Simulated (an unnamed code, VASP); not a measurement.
# PN (honeycomb PN, 2 layers, AB stacking) in two plane-wave programs, part 2 of 2

Wanted: the spread between two codes on one cell, functional and k mesh. Of the first pair: The structure shown is the start of the unnamed-code relaxation below; VASP solves that cell, so the two are compared at the walk's first step.

VASP 6.6.1 and the unnamed code.

So far: Set-up; the unnamed code: relaxation, PBE with D3(BJ).

### Step 3. VASP: single point, PBE with D3(BJ), start cell, pair 1

Level of this step: PBE with D3(BJ); plane waves and PAW (N, P) (VASP).

The same cell, functional, mesh and smearing now go to VASP, with its own data sets.

Lines of VASP's logs that name or quote its potential files are left out.

File INCAR:

```
SYSTEM = PN
PREC = Accurate
ENCUT = 520
EDIFF = 1E-06
NELM = 120
ISMEAR = -1
SIGMA = 0.05
LREAL = .FALSE.
ALGO = Normal
GGA = PE
IVDW = 12
NBANDS = 16
LORBIT = 11
LWAVE = .FALSE.
LCHARG = .FALSE.
ISIF = 2
LDIPOL = .TRUE.
IDIPOL = 3
DIPOL = 0.5 0.5 0.5
LVHAR = .TRUE.
LASPH = .TRUE.
GGA_COMPAT = .FALSE.
EFERMI = MIDGAP
NELMDL = -8
```

File POSCAR:

```
PN
1.0
    2.7300000000      0.0000000000      0.0000000000
   -1.3650000000      2.3642490000      0.0000000000
    0.0000000000      0.0000000000     22.0200000000
N P
2 2
Direct
    0.6666666667      0.3333333333      0.3860127157
    0.0000000000      1.0000000000      0.5749318801
    0.3333333334      0.6666666666      0.4250681199
    0.6666666667      0.3333333333      0.6139872843
```

File KPOINTS:

```
Automatic mesh
0
Gamma
12 12 1
0 0 0
```

PAW data sets: N and P (PBE family, release 64).

Run with:

```sh
> mpirun -np 1 vasp_std
```

Numbers of over 12 decimals in the logs are rounded to 6 here.

The program printed:

```text
[banner, memory and clock lines left out]
running    1 mpi-ranks, on    1 nodes
 distrk:  each k-point on    1 cores,    1 groups
 distr:  one band on    1 cores,    1 groups

 POSCAR found type information on POSCAR N P
 POSCAR found :  2 types and       4 ions
 LDA part: xc-table for (Slater+PW92), standard interpolation
 POSCAR, INCAR and KPOINTS ok, starting setup
 FFT: planning ... GRIDC
 FFT: planning ... GRID_SOFT
 FFT: planning ... GRID
 WAVECAR not read
 entering main loop
       N       E                     dE             d eps       ncg     rms          rms(c)
DAV:   1     0.148001394613E+03    0.14800E+03   -0.82368E+03   608   0.986E+02
DAV:   2    -0.108521857599E+02   -0.15885E+03   -0.14929E+03   808   0.211E+02
DAV:   3    -0.285088381098E+02   -0.17657E+02   -0.17504E+02   896   0.830E+01
DAV:   4    -0.288804761636E+02   -0.37164E+00   -0.37081E+00   808   0.145E+01
DAV:   5    -0.288868847602E+02   -0.64086E-02   -0.64068E-02   840   0.171E+00
DAV:   6    -0.288871214799E+02   -0.23672E-03   -0.23671E-03   904   0.318E-01
DAV:   7    -0.288871272940E+02   -0.58141E-05   -0.58141E-05   864   0.463E-02
DAV:   8    -0.288871275597E+02   -0.26575E-06   -0.26578E-06   736   0.975E-03    0.163E+01
DAV:   9    -0.263001406106E+02    0.25870E+01   -0.10830E+01   848   0.267E+01    0.827E+00
DAV:  10    -0.263066236388E+02   -0.64830E-02   -0.23883E+00   816   0.111E+01    0.400E+00
DAV:  11    -0.263065519821E+02    0.71657E-04   -0.18485E-01   840   0.279E+00    0.101E+00
DAV:  12    -0.263007665267E+02    0.57855E-02   -0.35105E-02   832   0.148E+00    0.328E-01
DAV:  13    -0.263007904387E+02   -0.23912E-04   -0.37630E-03   832   0.476E-01    0.151E-01
DAV:  14    -0.263008528693E+02   -0.62431E-04   -0.98947E-04   848   0.208E-01    0.428E-02
DAV:  15    -0.263008502261E+02    0.26432E-05   -0.16404E-04   824   0.924E-02    0.180E-02
DAV:  16    -0.263008656475E+02   -0.15421E-04   -0.13263E-05   864   0.289E-02    0.907E-03
DAV:  17    -0.263008829911E+02   -0.17344E-04   -0.35510E-06   816   0.122E-02    0.329E-03
DAV:  18    -0.263009002755E+02   -0.17284E-04   -0.25857E-06   768   0.981E-03    0.231E-03
DAV:  19    -0.263009147828E+02   -0.14507E-04   -0.95671E-07   640   0.484E-03    0.953E-04
DAV:  20    -0.263009273923E+02   -0.12610E-04   -0.94167E-07   648   0.450E-03    0.150E-03
DAV:  21    -0.263009295620E+02   -0.21696E-05   -0.98323E-08   584   0.205E-03    0.894E-04
DAV:  22    -0.263009314539E+02   -0.18919E-05   -0.87066E-08   584   0.132E-03    0.182E-04
DAV:  23    -0.263009321324E+02   -0.67856E-06   -0.20554E-08   536   0.722E-04
   1 F= -.27062358E+02 E0= -.27062349E+02  d E =-.178858E-04
```

Parts of OUTCAR (step 3):

```text
ion  position               nearest neighbor table
   1  0.667  0.333  0.386-   3 1.80   3 1.80   3 1.80
   2  0.000  0.000  0.575-   4 1.80   4 1.80   4 1.80
   3  0.333  0.667  0.425-   1 1.80   1 1.80   1 1.80
   4  0.667  0.333  0.614-   2 1.80   2 1.80   2 1.80

  LATTYP: Found a hexagonal cell.
 ALAT       =     2.7300000000
 C/A-ratio  =     8.0659340659

 Subroutine GETGRP returns: Found  6 space group operations
 (whereof  6 operations were pure point group operations)

The static configuration has the point symmetry C_3v.

 Found     19 irreducible k-points:

   k-points           NKPTS =     19   k-points in BZ     NKDIM =     19   number of bands    NBANDS=     16

   dimension x,y,z NGX =    20 NGY =   20 NGZ =  168
   dimension x,y,z NGXF=    40 NGYF=   40 NGZF=  336

   ENCUT  =  520.0 eV  38.22 Ry    6.18 a.u.   5.08  5.08 40.94*2*pi/ulx,y,z

   NELECT =      20.0000    total number of electrons

 k-points in reciprocal lattice and weights: Automatic mesh
   0.00000000  0.00000000  0.00000000       0.007
   0.08333333 -0.00000000  0.00000000       0.042
   0.16666667 -0.00000000  0.00000000       0.042
   0.25000000 -0.00000000  0.00000000       0.042
   0.33333333 -0.00000000  0.00000000       0.042
   0.41666667 -0.00000000  0.00000000       0.042
   0.50000000 -0.00000000  0.00000000       0.021
   0.08333333  0.08333333  0.00000000       0.042
   0.16666667  0.08333333  0.00000000       0.083
[...]
0.33333333  0.25000000  0.00000000       0.083
   0.33333333  0.33333333  0.00000000       0.014

 dipolmoment           0.000000      0.000000     -0.054031 electrons x Angstroem

 average (electrostatic) potential at core
       1 -70.9756       2 -71.7595       3 -91.4742       4 -92.2553

 E-fermi :  -1.6480

 k-point     1 :       0.0000    0.0000    0.0000
  band No.  band energies     occupation
    ...
      6      -5.4833      2.00000
      7      -4.6955      2.00000
      8      -4.6955      2.00000
      9      -4.0567      2.00000
     10      -2.6527      2.00000
     11       1.6100      0.00000
     12       2.6226      0.00000
     13       3.3113      0.00000
     14       3.6840      0.00000
     15       3.6840      0.00000
    ...

 k-point     2 :       0.0833   -0.0000    0.0000
  band No.  band energies     occupation
    ...
      6      -5.6699      2.00000
      7      -5.4818      2.00000
      8      -4.8822      2.00000
      9      -3.8813      2.00000
     10      -2.5100      2.00000
     11       2.0383      0.00000
     12       3.0290      0.00000
     13       3.2357      0.00000
     14       3.5996      0.00000
     15       3.9296      0.00000
    ...

 k-point     3 :       0.1667   -0.0000    0.0000
  band No.  band energies     occupation
    ...
      6      -7.0972      2.00000
      7      -6.1281      2.00000
      8      -5.3407      2.00000
      9      -3.5839      2.00000
     10      -2.2945      2.00000
     11       1.7541      0.00000
     12       2.5457      0.00000
     13       3.2489      0.00000
     14       4.3095      0.00000
     15       4.4553      0.00000
    ...

 Edisp (eV)   -0.76143

  Total      -0.93397    -0.93397     0.10617     0.00000     0.00000    -0.00000
  in kB     -10.52861   -10.52861     1.19685     0.00000     0.00000    -0.00000
  external pressure =       -6.62 kB  Pullay stress =        0.00 kB

  energy-cutoff  :      520.00
  volume of cell :      142.13
      direct lattice vectors                 reciprocal lattice vectors
     2.730000000  0.000000000  0.000000000     0.366300366  0.211483647  0.000000000
    -1.365000000  2.364249000  0.000000000     0.000000000  0.422967293  0.000000000
     0.000000000  0.000000000 22.020000000     0.000000000  0.000000000  0.045413261

 POSITION                                       TOTAL-FORCE (eV/Angst)
 -----------------------------------------------------------------------------------
      1.36500      0.78808      8.50000         0.000000      0.000000     -0.027850
      0.00000      0.00000     12.66000         0.000000     -0.000000      0.029513
      0.00000      1.57617      9.36000        -0.000000      0.000000     -0.008777
      1.36500      0.78808     13.52000        -0.000000      0.000000      0.007114
 -----------------------------------------------------------------------------------
    total drift:                               -0.000000      0.000019     -0.000205

  FREE ENERGIE OF THE ION-ELECTRON SYSTEM (eV)
  ---------------------------------------------------
  free  energy   TOTEN  =       -27.0623577893 eV

  energy  without entropy=      -27.0623399036  energy(sigma->0) =      -27.06234885

 vacuum level on the upper side and lower side of the slab         3.616         5.130

 total charge
# of ion       s       p       d       tot
------------------------------------------
    1        1.277   2.486   0.000   3.763
    2        1.277   2.487   0.000   3.764
    3        1.054   1.347   0.000   2.401
    4        1.053   1.346   0.000   2.399
--------------------------------------------------
tot          4.661   7.666   0.000  12.327

[... 3 further parts left out ...]
```

### Step 4. Side by side

Known differences besides the potentials themselves: the cutoff is 420 eV in the unnamed code and 520 eV in VASP. Total energies have different zeros and are not compared.

The largest component of a force difference here is 102 meV/Å. Where the cell holds vacuum, a pressure given here is an average over it and none of the material.

### Step 5. The unnamed code: relaxation, PBE with D3(BJ)

This run makes the geometry at which the two programs are then compared.

The structure compared here is the end of the unnamed-code relaxation.

This is the run of step 2 again, met here at its other cell.

### Step 6. VASP: single point, PBE with D3(BJ), cell relaxed in part, pair 2

The same cell, functional, mesh and smearing now go to VASP, with its own data sets.

Edit INCAR of step 3 so:

```diff
@@ -2,3 +2,3 @@
 PREC = Accurate
-ENCUT = 520
+ENCUT = 600
 EDIFF = 1E-06
```

File POSCAR:

```
PN
1.0
    2.7142166065      0.0000000000      0.0000000000
   -1.3571083032      2.3505805326      0.0000000000
    0.0000000000      0.0000000000     22.0200000000
N P
2 2
Direct
    0.6666666667      0.3333333333      0.3826987043
    0.0000000000      1.0000000000      0.5778546574
    0.3333333334      0.6666666666      0.4221772073
    0.6666666667      0.3333333333      0.6172694311
```

KPOINTS is that of step 3.

Run with:

```sh
> mpirun -np 1 vasp_std
```

The program printed:

```text
[... set-up lines as in an earlier step ...]
 entering main loop
       N       E                     dE             d eps       ncg     rms          rms(c)
DAV:   1     0.155129720405E+03    0.15513E+03   -0.86399E+03   608   0.110E+03
DAV:   2    -0.106664993110E+02   -0.16580E+03   -0.15480E+03   840   0.222E+02
DAV:   3    -0.285259277207E+02   -0.17859E+02   -0.17690E+02   888   0.847E+01
DAV:   4    -0.288953922305E+02   -0.36946E+00   -0.36865E+00   816   0.148E+01
[...]
DAV:  20    -0.263203587764E+02   -0.72724E-05   -0.45382E-07   592   0.386E-03    0.127E-03
DAV:  21    -0.263203610181E+02   -0.22417E-05   -0.98859E-08   568   0.213E-03    0.327E-04
DAV:  22    -0.263203619247E+02   -0.90663E-06   -0.26624E-08   552   0.955E-04
   1 F= -.27074798E+02 E0= -.27074793E+02  d E =-.910407E-05
```

Parts of OUTCAR (step 6):

```text
 Edisp (eV)   -0.75444

  Total      -0.26137    -0.26137    -0.24946    -0.00000     0.00000     0.00000
  in kB      -2.98079    -2.98079    -2.84495    -0.00000     0.00000     0.00000
  external pressure =       -2.94 kB  Pullay stress =        0.00 kB

 POSITION                                       TOTAL-FORCE (eV/Angst)
 -----------------------------------------------------------------------------------
      1.35711      0.78353      8.42703        -0.000000     -0.000000      0.104850
      0.00000      0.00000     12.72436         0.000000      0.000000      0.105240
      0.00000      1.56705      9.29634         0.000000     -0.000000     -0.105062
      1.35711      0.78353     13.59227         0.000000      0.000000     -0.105028
 -----------------------------------------------------------------------------------
    total drift:                               -0.000000      0.000000     -0.000096

  FREE ENERGIE OF THE ION-ELECTRON SYSTEM (eV)
  ---------------------------------------------------
  free  energy   TOTEN  =       -27.0747980408 eV

  energy  without entropy=      -27.0747889368  energy(sigma->0) =      -27.07479349

[... 1 part as in an earlier step ...]

[... 2 further parts left out ...]
[key lines of the parts left out:]
E-fermi :  -1.6384
```

### Step 7. Comparison

What differs besides the data sets and the points named for the pairs above, as far as they apply: the cutoff is 420 eV in the unnamed code and 600 eV in VASP; the unnamed code's pressure holds a Pulay correction, VASP's none. Total energies have different zeros and are not compared.

Both answers:

```csv
quantity,unnamed code,VASP,difference
pressure (GPa),-0.01,-0.29,+0.28
gap on the k mesh (eV),0.985,0.941,+0.044
```

Forces (eV/Å; atoms numbered as in POSCAR):

| atom | unnamed code x, y, z | VASP x, y, z |
| --- | --- | --- |
| N1 | 0.000, 0.000, 0.001 | 0.000, 0.000, 0.105 |
| N2 | 0.000, 0.000, 0.002 | 0.000, 0.000, 0.105 |
| P3 | 0.000, 0.000, -0.001 | 0.000, 0.000, -0.105 |
| P4 | 0.000, 0.000, -0.002 | 0.000, 0.000, -0.105 |

The forces differ by 60 meV/Å r.m.s., where the r.m.s. force is 0.001 eV/Å in the unnamed code and 0.061 eV/Å in VASP: the atoms lie near their places of rest in the unnamed code, so a percentage would say little (all taken over all components). A gap on the mesh is an upper bound, since the band edges may lie between its points. Where the cell holds vacuum, a pressure given here is an average over it and none of the material.

### Step 8. Summary of results

```json
{
 "r.m.s. force difference (single point, PBE with D3(BJ), start cell, pair 1)": "59 meV/Å",
 "r.m.s. force difference (single point, PBE with D3(BJ), cell relaxed in part, pair 2)": "60 meV/Å",
 "difference in gap on the k mesh (single point, PBE with D3(BJ), cell relaxed in part, pair 2)": "0.044 eV"
}
```

In words: The r.m.s. force difference is 60 meV/Å (single point, PBE with D3(BJ), cell relaxed in part, pair 2), beyond the 12 meV/Å picked in this series as the mark of a large difference. What causes the difference of the single point, PBE with D3(BJ), start cell, pair 1 pair stays open here. What causes the difference of the single point, PBE with D3(BJ), cell relaxed in part, pair 2 pair stays open here. How closely two codes agree says nothing of how well the functional describes the real material.

[Lines on the potential files, build, host, timing and source positions are cut from VASP's logs without a mark.]

[Logs are printed without paths, hosts, clocks, repeated set-up lines and the standing remarks that a program may print on its own settings, such as how far it seeks lower states.]

[Hosts, paths, dates, database ids (printed as entryN), source tags and the programs' standing remarks are cut or masked in the printed files.]

[VASP runs that did not converge can be left out without a line of their own.]
